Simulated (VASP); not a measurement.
Computed with PBE GGA, VASP's PBE PAW potentials (set 64) (plane waves; VASP 6.6.1).

The input files of a VASP run:

**KPOINTS**
```
Automatic mesh
0
Gamma
12 12 12
0 0 0
```

File POSCAR:
```
GdN
1
    0.0000000000     2.4900000000     2.4900000000
    2.4900000000     0.0000000000     2.4900000000
    2.4900000000     2.4900000000     0.0000000000
Gd N
1 1
Direct
  0.0000000000   0.0000000000   0.0000000000
  0.4698795181   0.5301204819   0.4698795181
```

INCAR:
```
SYSTEM = GdN
PREC = Accurate; ENCUT = 600; LREAL = .FALSE.
LASPH = .TRUE.
EDIFF = 1E-7; NELM = 100; ALGO = Normal
LMAXMIX = 6
ISMEAR = 1; SIGMA = 0.1
GGA = PE
ISIF = 2
LWAVE = .FALSE.; LCHARG = .FALSE.
```

POTCAR, in this order: Gd_3 N (PBE.64 set). Program: vasp_std.

Output of the run:

File OSZICAR:
```
       N       E                     dE             d eps       ncg     rms          rms(c)
DAV:   1     0.492846863129E+02    0.49285E+02   -0.73983E+03  3586   0.132E+03
DAV:   2    -0.150053076913E+02   -0.64290E+02   -0.59598E+02  4759   0.253E+02
DAV:   3    -0.184398541834E+02   -0.34345E+01   -0.33807E+01  4792   0.472E+01
DAV:   4    -0.184908358264E+02   -0.50982E-01   -0.50781E-01  4455   0.513E+00
DAV:   5    -0.184916725332E+02   -0.83671E-03   -0.83641E-03  4752   0.569E-01    0.273E+01
DAV:   6    -0.163388216132E+02    0.21529E+01   -0.19159E+01  4311   0.278E+01    0.244E+01
DAV:   7    -0.161542373420E+02    0.18458E+00   -0.14265E+00  4136   0.815E+00    0.169E+01
DAV:   8    -0.161602942925E+02   -0.60570E-02   -0.15289E-01  4072   0.407E+00    0.617E+00
DAV:   9    -0.161519182515E+02    0.83760E-02   -0.35245E-02  4415   0.137E+00    0.465E-01
DAV:  10    -0.161521518585E+02   -0.23361E-03   -0.90113E-04  4683   0.290E-01    0.278E-01
DAV:  11    -0.161521599529E+02   -0.80944E-05   -0.13493E-04  4790   0.921E-02    0.189E-02
DAV:  12    -0.161521605090E+02   -0.55607E-06   -0.74862E-06  4541   0.248E-02    0.630E-03
DAV:  13    -0.161521605004E+02    0.85737E-08   -0.10996E-06  4689   0.884E-03    0.501E-03
DAV:  14    -0.161521605243E+02   -0.23943E-07   -0.64530E-08  2936   0.267E-03
   1 F= -.16152161E+02 E0= -.16152199E+02  d E =0.116156E-03
```

### OUTCAR
```
------------------------ aborting loop because EDIFF is reached ----------------------------------------
  FORCE on cell =-STRESS in cart. coord.  units (eV):
  Direction    XX          YY          ZZ          XY          YZ          ZX
  --------------------------------------------------------------------------------------
  Total       -0.1342573      0.7222307     -0.1342573      0.0000000      0.0000000      0.0000000
  in kB       -6.9665940     37.4764533     -6.9665940      0.0000000      0.0000000      0.0000000
  external PRESSURE =       7.8477551 kB  Pullay stress =       0.0000000 kB
  volume of cell :       30.88
      direct lattice vectors                 reciprocal lattice vectors
     0.000000000  2.490000000  2.490000000    -0.200803213  0.200803213  0.200803213
     2.490000000  0.000000000  2.490000000     0.200803213 -0.200803213  0.200803213
     2.490000000  2.490000000  0.000000000     0.200803213  0.200803213 -0.200803213
 POSITION                                       TOTAL-FORCE (eV/Angst)
 -----------------------------------------------------------------------------------
      0.00000      0.00000      0.00000         0.000000     -0.316043      0.000000
      2.49000      2.34000      2.49000         0.000000      0.316043      0.000000
 -----------------------------------------------------------------------------------
    total drift:                               -0.000000      0.000110     -0.000000
  FREE ENERGIE OF THE ION-ELECTRON SYSTEM (eV)
  ---------------------------------------------------
  free  energy   TOTEN  =       -16.1521605243 eV

  energy  without entropy=      -16.1522766808  energy(sigma->0) =      -16.15219924
```
(Selected blocks of OUTCAR.)

### OUTCAR
```
 val. band max:        3.8298616160   @ k =   0.0000   0.0000   0.0000

 cond. band min:       3.9585945458   @ k =   0.5000   0.0000   0.5000


 Fermi energy:         3.8708188588

 k-point     1 :       0.0000    0.0000    0.0000
  band No.  band energies     occupation
      1     -15.8031      2.00000
      2     -15.7970      2.00000
      3     -15.7970      2.00000
      4      -8.8696      2.00000
      5       3.7978      1.93966
      6       3.7978      1.93966
      7       3.8299      1.63295
      8       6.9797      0.00000
      9       7.1959      0.00000
     10       7.1959      0.00000
     11       7.6381      0.00000

 k-point     2 :       0.0833    0.0000    0.0000
  band No.  band energies     occupation
      1     -15.9053      2.00000
      2     -15.8050      2.00000
      3     -15.8038      2.00000
      4      -8.7339      2.00000
      5       3.2768      2.00000
      6       3.5827      2.00036
      7       3.7240      2.05810
      8       7.0013      0.00000
      9       7.2735      0.00000
     10       7.3123      0.00000
     11       8.1102      0.00000

 k-point     3 :       0.1667    0.0000    0.0000
  band No.  band energies     occupation
      1     -16.1711      2.00000
      2     -15.8231      2.00000
      3     -15.8223      2.00000
      4      -8.3771      2.00000
      5       2.3878      2.00000
      6       3.0807      2.00000
      7       3.2079      2.00000
      8       7.1161      0.00000
      9       7.6799      0.00000
     10       7.7158      0.00000
     11       9.1113      0.00000

 k-point     4 :       0.2500    0.0000    0.0000
  band No.  band energies     occupation
      1     -16.5019      2.00000
      2     -15.8475      2.00000
      3     -15.8474      2.00000
      4      -7.9133      2.00000
      5       1.4550      2.00000
      6       2.5253      2.00000
      7       2.6127      2.00000
      8       7.4583      0.00000
      9       8.3833      0.00000
...
```

The 4f electrons are frozen in the core of the lanthanide potential, so 4f levels, which can set the real gap, and their magnetism are missing.

The compound is GdN in the rock salt structure. This cell was strained or had an atom moved on purpose.
